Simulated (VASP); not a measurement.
```
Cu
1.0
    4.44767     0.00000     0.00000
    2.96511     3.31509     0.00000
    0.00000     0.00000    29.70587
Cu
18
Cartesian
  3.32225   1.48575   8.06040
  5.56168   2.48726   8.74707
  0.38838   0.17369   9.50893
  2.58151   1.15449  10.37893
  4.81119   2.15163  11.19173
  7.04751   3.15174  11.99814
  1.86321   0.83325  12.80971
  4.08000   1.82463  13.63275
  6.29976   2.81734  14.45182
  1.11302   0.49776  15.25405
  3.33277   1.49046  16.07312
  5.54957   2.48184  16.89616
  0.36527   0.16335  17.70773
  2.60159   1.16347  18.51413
  4.83126   2.16061  19.32694
  7.02440   3.14140  20.19694
  1.85110   0.82784  20.95880
  4.09053   1.82934  21.64547
```

Method: PBE GGA, VASP's PBE PAW potentials (set 64) (plane waves; VASP 6.6.1). Numerical set-up: PREC = Normal, LREAL = Auto, 400 eV cut-off, 8×8×1 Γ-centred mesh, first-order Methfessel-Paxton smearing of 0.10 eV, potentials Cu.

Estimate the energy per atom (σ→0), band gap (on the k-mesh) with the smallest direct gap where there is one.

- band gap (on the k-mesh): none (metal, semimetal or under 0.01 eV)
- energy per atom (σ→0): -3.565 eV/atom

The cell is a thin slab with vacuum, built from Cu (fcc): (210) face.
